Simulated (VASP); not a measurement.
Method: AM05 GGA, VASP's PBE PAW potentials (set 64) (plane waves; VASP).

Input for VASP

### POSCAR
```
NbN
1
    0.0000000000     2.1851135907     2.1851135907
    2.1851135907     0.0000000000     2.1851135907
    2.1851135907     2.1851135907     0.0000000000
Nb N
1 1
Direct
  0.0000000000   0.0000000000   0.0000000000
  0.5000000000   0.5000000000   0.5000000000
```

**INCAR**
```
SYSTEM = NbN
PREC = Accurate
ENCUT = 520
EDIFF = 1E-7
NELM = 100
ALGO = Normal
LREAL = .FALSE.
LASPH = .TRUE.
ISMEAR = -5
GGA = AM
LMAXMIX = 4
LWAVE = .FALSE.
LCHARG = .TRUE.
LORBIT = 11
NEDOS = 601
ISIF = 2
```

**KPOINTS**
```
Automatic mesh
0
Gamma
16 16 16
0 0 0
```

POTCAR, in this order: Nb_sv N (PBE.64 set). Program: vasp_std.

What VASP printed:

OSZICAR:
```
       N       E                     dE             d eps       ncg     rms          rms(c)
DAV:   1     0.168887807456E+03    0.16889E+03   -0.10512E+04  3778   0.146E+03
DAV:   2    -0.144189339221E+02   -0.18331E+03   -0.17801E+03  4374   0.502E+02
DAV:   3    -0.240485233154E+02   -0.96296E+01   -0.93807E+01  5360   0.987E+01
DAV:   4    -0.245726837858E+02   -0.52416E+00   -0.52268E+00  5492   0.230E+01
DAV:   5    -0.245974698488E+02   -0.24786E-01   -0.24701E-01  5808   0.364E+00    0.127E+01
DAV:   6    -0.215792569309E+02    0.30182E+01   -0.14105E+01  6103   0.371E+01    0.463E+00
DAV:   7    -0.214447024668E+02    0.13455E+00   -0.70523E-01  5340   0.929E+00    0.281E+00
DAV:   8    -0.214249885346E+02    0.19714E-01   -0.17436E-01  5091   0.442E+00    0.702E-01
DAV:   9    -0.214223406369E+02    0.26479E-02   -0.31554E-02  5262   0.179E+00    0.438E-01
DAV:  10    -0.214222518592E+02    0.88778E-04   -0.22875E-03  5330   0.605E-01    0.125E-01
DAV:  11    -0.214221889015E+02    0.62958E-04   -0.47590E-04  4901   0.223E-01    0.353E-02
DAV:  12    -0.214221885965E+02    0.30497E-06   -0.27891E-05  5319   0.633E-02    0.785E-03
DAV:  13    -0.214221889946E+02   -0.39807E-06   -0.15143E-06  6116   0.155E-02    0.722E-03
DAV:  14    -0.214221897765E+02   -0.78196E-06   -0.34094E-07  4240   0.851E-03    0.241E-03
DAV:  15    -0.214221897273E+02    0.49204E-07   -0.27897E-08  2420   0.271E-03
   1 F= -.21422190E+02 E0= -.21422190E+02  d E =0.000000E+00
```

### OUTCAR
```
------------------------ aborting loop because EDIFF is reached ----------------------------------------
  FORCE on cell =-STRESS in cart. coord.  units (eV):
  Direction    XX          YY          ZZ          XY          YZ          ZX
  --------------------------------------------------------------------------------------
  Total        0.0048743      0.0048743      0.0048743      0.0000000     -0.0000000      0.0000000
  in kB        0.3742606      0.3742606      0.3742606      0.0000000     -0.0000000      0.0000000
  external PRESSURE =       0.3742606 kB  Pullay stress =       0.0000000 kB
  volume of cell :       20.87
      direct lattice vectors                 reciprocal lattice vectors
     0.000000000  2.185113591  2.185113591    -0.228821056  0.228821056  0.228821056
     2.185113591  0.000000000  2.185113591     0.228821056 -0.228821056  0.228821056
     2.185113591  2.185113591  0.000000000     0.228821056  0.228821056 -0.228821056
  FREE ENERGIE OF THE ION-ELECTRON SYSTEM (eV)
  ---------------------------------------------------
  free  energy   TOTEN  =       -21.4221897273 eV

  energy  without entropy=      -21.4221897273  energy(sigma->0) =      -21.42218973

 total charge

# of ion       s       p       d       tot
------------------------------------------
    1        2.154   6.063   2.453  10.670
    2        1.234   2.511   0.000   3.744
--------------------------------------------------
tot          3.388   8.573   2.453  14.414
```
(Selected blocks of OUTCAR.)

### OUTCAR
```
 val. band max:       14.1968765607   @ k =   0.3125   0.0000   0.0000

 cond. band min:      13.9496773437   @ k =   0.0000   0.0000   0.0000


 Fermi energy:        14.1100911907

 k-point     1 :       0.0000    0.0000    0.0000
  band No.  band energies     occupation
      1     -42.1246      2.00000
      2     -17.8094      2.00000
      3     -17.8094      2.00000
      4     -17.8094      2.00000
      5      -3.5218      2.00000
      6      10.7542      2.00000
      7      10.7542      2.00000
      8      10.7542      2.00000
      9      12.0537      2.00000
     10      12.0537      2.00000
     11      12.0537      2.00000
     12      13.9497      1.48234
     13      13.9497      0.34150

 k-point     2 :       0.0625    0.0000    0.0000
  band No.  band energies     occupation
      1     -42.1190      2.00000
      2     -17.8568      2.00000
      3     -17.8132      2.00000
      4     -17.8132      2.00000
      5      -3.4312      2.00000
      6      10.2620      2.00000
      7      10.3726      2.00000
      8      10.3726      2.00000
      9      12.2088      2.00000
     10      12.2088      2.00000
     11      12.3256      2.00000
     12      14.3717     -0.08164
     13      14.3717      0.00518

 k-point     3 :       0.1250    0.0000    0.0000
  band No.  band energies     occupation
      1     -42.1031      2.00000
      2     -17.9896      2.00000
      3     -17.8241      2.00000
      4     -17.8241      2.00000
      5      -3.1715      2.00000
      6       9.3062      2.00000
      7       9.6315      2.00000
      8       9.6315      2.00000
      9      12.5459      2.00000
     10      12.5459      2.00000
     11      12.7267      2.00000
     12      15.3500      0.00000
     13      15.3500      0.00000

 k-point     4 :       0.1875    0.0000    0.0000
  band No.  band energies     occupation
      1     -42.0793      2.00000
      2     -18.1828      2.00000
      3     -17.8403      2.00000
...
```

For a metal the tetrahedron method with Blöchl corrections gives inexact stress and forces.

The compound is NbN in the rock salt structure, the cubic δ form, which competes with hexagonal ones. It was relaxed first. VASP warned that the highest band is occupied, so more bands are needed.
